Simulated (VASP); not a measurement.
VASP runs on LaGa3Pd2 (space group P6/mmm) share one base input (PBEsol GGA, plane waves, VASP's PBE PAW potentials (set 64)) and change the settings named in each case.

**INCAR**
```
ALGO = Normal
EDIFF = 1E-6
ENCUT = 300
GGA = PS
ISIF = 2
ISMEAR = 0
LASPH = .True.
LCHARG = .False.
LMAXMIX = 6
LREAL = .False.
LWAVE = .False.
NELM = 100
PREC = Accurate
SIGMA = 0.05
SYSTEM = LaGa3Pd2
```

File KPOINTS:
```
Automatic mesh
0
Gamma
6 6 7
0 0 0
```

POSCAR:
```
LaGa3Pd2
1.0
  5.4436800000   0.0000000000   0.0000000000
 -2.7218400000   4.7143650000   0.0000000000
  0.0000000000   0.0000000000   4.2902100000
La Ga Pd
1 3 2
direct
  0.0000000000   0.0000000000   0.0000000000
  0.5000000000   0.0000000000   0.5000000000
  0.5000000000   0.5000000000   0.5000000000
  0.0000000000   0.5000000000   0.5000000000
  0.6666670000   0.3333330000   0.0000000000
  0.3333330000   0.6666670000   0.0000000000
```

POTCAR, in this order: La Ga_d Pd (PBE.64 set). Program: vasp_std.

| change | E(σ→0) (eV/atom) | pressure (GPa) | −TS (eV) |
|---|---|---|---|
| base run | -5.3478 | -2.78 | -0.0006 |
| GGA removed, POTCAR La Ga_d Pd (LDA.64 set) | -5.6822 | -5.84 | -0.0005 |
| GGA_COMPAT = .FALSE., LNONCOLLINEAR = .TRUE., LSORBIT = .TRUE., MAGMOM = 0.0 0.0 0.0 0.0 0.0 0.0 0.0 0.0 0.0 0.0 0.0 0.0 0.0 0.0 0.0 0.0 0.0 0.0, program vasp_ncl | -5.4109 | [?] | -0.0005 |
| KPOINTS 4×4×4 Γ-centred mesh | -5.3039 | -2.49 | -0.0155 |

Q: What belongs in the gaps?

A: 
- GGA_COMPAT = .FALSE., LNONCOLLINEAR = .TRUE., LSORBIT = .TRUE., MAGMOM = 0.0 0.0 0.0 0.0 0.0 0.0 0.0 0.0 0.0 0.0 0.0 0.0 0.0 0.0 0.0 0.0 0.0 0.0, program vasp_ncl, pressure (GPa): -2.83

Energies of different potentials or functionals have different zeros.  At 300 eV the pressure can carry a Pulay error. The 6×6×7 mesh isn't shown to be converged: going to it from 4×4×4 moves energy and −TS clearly, and the pressure by more than spin–orbit coupling does, so that small shift in pressure may change on a denser mesh.

Left out are runs that ran out of time, are held back, or changed the cell or the kind of run, fixed moments of cells without a moment, rows past the twelfth, gaps on odd meshes, pressures of charged cells and columns that move by less than the noise.

The structure comes from a computed database's LaGa3Pd2 entry (P6/mmm); how it stands against other phases isn't given here. The cell was not relaxed at this level.
